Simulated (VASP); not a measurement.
# Hypothetical antifluorite Al$_{2}$O (space group Fm-3m): computed properties

The numbers are results of r2SCAN meta-GGA, VASP's PBE PAW potentials (set 64) (plane waves; VASP 6.6.1), not measurements.

```yaml
space_group: Fm-3m (225)
cell: a = b = c = 5.6119 Å, α = β = γ = 90.00°
volume_per_atom: 14.73 Å³/atom
band gap (over mesh and band path): none (metal, semimetal or under 0.01 eV)
density: 2.63 g/cm³
```

Space group Fm-3m (No. 225); a = b = c = 5.612 Å, α = β = γ = 90.00°

```csv
atom,site,symmetry,x,y,z
O,4a,m-3m,0.0000,0.0000,0.0000
Al,8c,-43m,0.2500,0.2500,0.2500
```
(The calculation used a cell of 3 atoms; values per cell refer to that cell.)

The structure comes from a measured Al2O entry (Fm-3m) of the Crystallography Open Database, whose conditions weren't checked. It was relaxed first, which changed the volume by +43 %. That is far too much for the same material, so the values describe a hypothetical antifluorite Al2O, not the measured crystal, and the entry's composition or structure may be wrong. Symmetry was kept, so distortions that lower it aren't found.
